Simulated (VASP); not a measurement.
# Li2EuIr2 (I4/mmm) in VASP: single point with r2SCAN

Aim: the single point of Li2EuIr2 with r2SCAN.

Everything below comes from runs of VASP 6.6.1. Logs are shortened: lines on timing, memory, paths and dates and some standing lists are left out, and cuts for length are marked.

## (1) Starting point

The structure is tetragonal, space group I4/mmm (No. 139). Conventional cell: a = 3.925 Å, b = 3.925 Å, c = 9.738 Å, α = 90.00°, β = 90.00°, γ = 90.00°. Around Eu (site symmetry 4/mmm) lie 8 Li at 3.03 Å and 8 Ir at 3.13 Å. Li (site symmetry 4mm) has 4 Ir at 2.30 Å and 1 Li at 2.46 Å as nearest neighbours. Around Ir (site symmetry -4m2) lie 4 Li at 2.30 Å.

The cell was built by a generator and needn't be a form met in nature.

## (2) Single point, r2SCAN

The input, POSCAR:

```
Li2EuIr2
1.0
    0.0000000000      3.9250472300      0.0000000000
    3.9250472300      0.0000000000      0.0000000000
    1.9625231200      1.9625231200     -4.8692161400
Eu Li Ir
1 2 2
Direct
    0.0000000000      0.0000000000      0.0000000000
    0.3739000000      0.3739000000      0.2522000000
    0.6261000000      0.6261000000      0.7478000000
    0.7500000000      0.2500000000      0.5000000000
    0.2500000000      0.7500000000      0.5000000000
```

The input, INCAR.step1:

```
SYSTEM = Li2EuIr2
  PREC = Accurate
  ENCUT = 520
  ISMEAR = -5
  SIGMA = 0.1
  LREAL = .FALSE.
  LASPH = .TRUE.
  NELM = 100
  LMAXMIX = 6
  NBANDS = 28
  GGA = PE
  ALGO = Normal
  EDIFF = 1E-4
  LWAVE = .TRUE.
  LCHARG = .FALSE.
```

The input, INCAR.step2:

```
SYSTEM = Li2EuIr2
  PREC = Accurate
  ENCUT = 520
  EDIFF = 1E-6
  ISMEAR = -1
  SIGMA = 0.1
  LREAL = .FALSE.
  LASPH = .TRUE.
  NELM = 100
  ALGO = Normal
  ISIF = 2
  LWAVE = .FALSE.
  LCHARG = .FALSE.
  LMAXMIX = 6
  METAGGA = R2SCAN
  LMIXTAU = .TRUE.
  LORBIT = 11
  NBANDS = 28
  ISTART = 1
```

The input, KPOINTS:

```
regular mesh
0
G
  6 6 6
  0 0 0
```

Potentials or basis: VASP PAW PBE potentials, release 64 (Eu, Li_sv, Ir).

Started as:

```console
$ cat potpaw_PBE.64/Eu/POTCAR potpaw_PBE.64/Li_sv/POTCAR potpaw_PBE.64/Ir/POTCAR > POTCAR
$ cp INCAR.step1 INCAR
$ mpirun -np 1 vasp_std > vasp.out
$ cp INCAR.step2 INCAR
$ mpirun -np 1 vasp_std > vasp.out
```

OUTCAR:

```text
SYSTEM = Li2EuIr2
   PREC = Accurate
   ENCUT = 520
   EDIFF = 1E-6
   ISMEAR = -1
   LREAL = .FALSE.
   LASPH = .TRUE.
   NELM = 100
   ISIF = 2
   METAGGA = R2SCAN
   LORBIT = 11
   ISTART = 1

 ion  position               nearest neighbor table
   1  0.000  0.000  0.000-   2 3.03   3 3.03   3 3.03   3 3.03   2 3.03   2 3.03   3 3.03   2 3.03
                             5 3.13   4 3.13   5 3.13   4 3.13   4 3.13   5 3.13   5 3.13   4 3.13
   2  0.374  0.374  0.252-   4 2.30   5 2.30   5 2.30   4 2.30   3 2.46   1 3.03   1 3.03   1 3.03
                             1 3.03
   3  0.626  0.626  0.748-   4 2.30   5 2.30   5 2.30   4 2.30   2 2.46   1 3.03   1 3.03   1 3.03
                             1 3.03
   4  0.750  0.250  0.500-   2 2.30   3 2.30   2 2.30   3 2.30   5 2.78   5 2.78   5 2.78   5 2.78
                             1 3.13   1 3.13   1 3.13   1 3.13
   5  0.250  0.750  0.500-   2 2.30   3 2.30   2 2.30   3 2.30   4 2.78   4 2.78   4 2.78   4 2.78
                             1 3.13   1 3.13   1 3.13   1 3.13

  LATTYP: Found a body centered tetragonal cell.
 ALAT       =     3.9250472300
 C/A-ratio  =     2.4810993879

  Lattice vectors:

 A1 = (  -1.9625231200,   1.9625241100,   4.8692161400)
 A2 = (   1.9625241100,  -1.9625231200,   4.8692161400)
 A3 = (   1.9625231200,   1.9625231200,  -4.8692161400)

Analysis of symmetry for initial positions (statically):
=====================================================================
 Subroutine PRICEL returns:
 Original cell was already a primitive cell.

 Routine SETGRP: Setting up the symmetry group for a
 body centered tetragonal supercell.

 Subroutine GETGRP returns: Found 16 space group operations
 (whereof 16 operations were pure point group operations)
 out of a pool of 16 trial point group operations.

The static configuration has the point symmetry D_4h.

Analysis of symmetry for dynamics (positions and initial velocities):
=====================================================================
 Subroutine PRICEL returns:
 Original cell was already a primitive cell.

 Routine SETGRP: Setting up the symmetry group for a
 body centered tetragonal supercell.

 Subroutine GETGRP returns: Found 16 space group operations
 (whereof 16 operations were pure point group operations)
 out of a pool of 16 trial point group operations.

The dynamic configuration has the point symmetry D_4h.

 Subroutine INISYM returns: Found 16 space group operations
 (whereof 16 operations are pure point group operations),
 and found     1 'primitive' translations

[... 114 lines left out ...]
   EFERMI =   0.00;   METHOD = LEGACY
   ISMEAR =    -1;   SIGMA  =   0.10  broadening in eV -4-tet -1-fermi 0-gaus
   EFERMI_NEDOS =   21; number of points for ismear=-14 and -15
   IALGO  =     38    algorithm
   IMIX   =      4    mixing-type and parameters
     AMIX     =   0.40;   BMIX     =  1.00
     AMIX_MAG =   1.60;   BMIX_MAG =  1.00
  volume/ion in A,a.u.               =      15.00       101.25
  Fermi-wavevector in a.u.,A,eV,Ry     =   1.338505  2.529407 24.376121  1.791594
  Thomas-Fermi vector in A             =   2.466970
   LORBIT       =     11    0 simple, 1 ext, 2 COOP (PROOUT), +10 PAW based schemes
   METAGGA = R2SCAN    functional components
   LHFCALC =     F    Hartree Fock is set to
   AEXX    =    0.0000 exact exchange contribution
   IVDW    =     0    specifies the selected vdW correction
   LEPSILON=     F    determine dielectric tensor
   LRPA    =     F    only Hartree local field effects (RPA)
 non-spin polarized calculation
  energy-cutoff  :      520.00
  volume of cell :       75.02
 maximum number of plane-waves:      2067
 NGX is ok and might be reduce to    30

 number of electron      41.0000010 magnetization

 Free energy of the ion-electron system (eV)
  ---------------------------------------------------
  ext. energy  EPLUGINS =         0.00000000
  ---------------------------------------------------
  free energy    TOTEN  =      -141.75647278 eV

  energy without entropy =     -141.56753090  energy(sigma->0) =     -141.66200184

 E-fermi :   5.6066     XC(G=0): -12.4276

 val. band max:        5.5830533138   @ k =   0.3333   0.1667   0.0000
 cond. band min:       5.6073583874   @ k =   0.5000   0.5000   0.1667
 fundamental gap:      0.0243050737
 Fermi energy:         5.6065675075

 k-point     1 :       0.0000    0.0000    0.0000
  band No.  band energies     occupation
      1     -41.0421      2.00000
      2     -41.0047      2.00000
      3     -36.6400      2.00000
      4     -14.9585      2.00000
      5     -14.9585      2.00000
      6     -14.9416      2.00000
[... 733 lines left out ...]
     27       8.1578      0.00000
     28       8.7440      0.00000

 [... further k-points ...]

------------------------ aborting loop because EDIFF is reached ----------------------------------------

  FORCE on cell =-STRESS in cart. coord.  units (eV):
  Direction    XX          YY          ZZ          XY          YZ          ZX
  --------------------------------------------------------------------------------------
  -------------------------------------------------------------------------------------
  Total        7.7377118      7.7377118      0.7917501      0.0000000      0.0000001      0.0000001
  in kB      165.2624960    165.2624960     16.9102447      0.0000000      0.0000017      0.0000017
  external PRESSURE =     115.8117455 kB  Pullay stress =       0.0000000 kB

 VOLUME and BASIS-vectors are now :
 -----------------------------------------------------------------------------
  energy-cutoff  :      520.00
  volume of cell :       75.02
      direct lattice vectors                 reciprocal lattice vectors
     0.000000000  3.925047230  0.000000000     0.000000000  0.254774004  0.102685907
     3.925047230  0.000000000  0.000000000     0.254774004  0.000000000  0.102685907
     1.962523120  1.962523120 -4.869216140     0.000000000  0.000000000 -0.205371865

 POSITION                                       TOTAL-FORCE (eV/Angst)
 -----------------------------------------------------------------------------------
      0.00000      0.00000      0.00000        -0.000000     -0.000000      0.000000
      1.96252      1.96252     -1.22802         0.000000      0.000000      0.819946
      3.92505      3.92505     -3.64120        -0.000000     -0.000000     -0.819946
      1.96252      3.92505     -2.43461         0.000000     -0.000000      0.000000
      3.92505      1.96252     -2.43461        -0.000000      0.000000     -0.000000
 -----------------------------------------------------------------------------------
    total drift:                                0.000000     -0.000000     -0.000000

  FREE ENERGIE OF THE ION-ELECTRON SYSTEM (eV)
  ---------------------------------------------------
  free  energy   TOTEN  =      -141.7564727805 eV

  energy  without entropy=     -141.5675309041  energy(sigma->0) =     -141.66200184

 total charge

# of ion       s       p       d       f       tot
--------------------------------------------------
    1        2.067   5.658   0.547   6.240  14.512
    2        2.074   0.086   0.000   0.000   2.160
    3        2.074   0.086   0.000   0.000   2.160
    4        0.776   0.442   7.195   0.000   8.413
    5        0.776   0.442   7.195   0.000   8.413
--------------------------------------------------
tot          7.768   6.714  14.937   6.240  35.658
```

Wall time 11 min (1 thread of Intel Xeon Platinum 8375C at 2.90GHz (Ice Lake), shared host); peak memory 0.26 GiB.

Results:

```yaml
Free_energy: -141.7565 eV
Largest_force: 0.820 eV/Å
Band_gap_on_the_k_mesh: none (metal or under the smearing width)
Valence_electrons_inside_the_program's_atomic_spheres: Eu 14.51; Li 2.16; Ir 8.41
```

Forces on the atoms (eV/Å):
```
Eu   0.000  0.000  0.000
Li   0.000  0.000  0.820
Li   0.000  0.000 -0.820
Ir   0.000  0.000  0.000
Ir   0.000  0.000  0.000
```

Caveat: the cutoff is under 1.25 times the usual one of these potentials, so pressure, stress and relaxed cells hold a basis-set (Pulay) error; the PAW data sets were made with another functional, which shifts forces and pressure a little; without U or exact exchange the f levels are misplaced, which can close gaps and shift moments and volumes. Spin polarisation is off, so any magnetic state and its effect on volume and gap are missing.
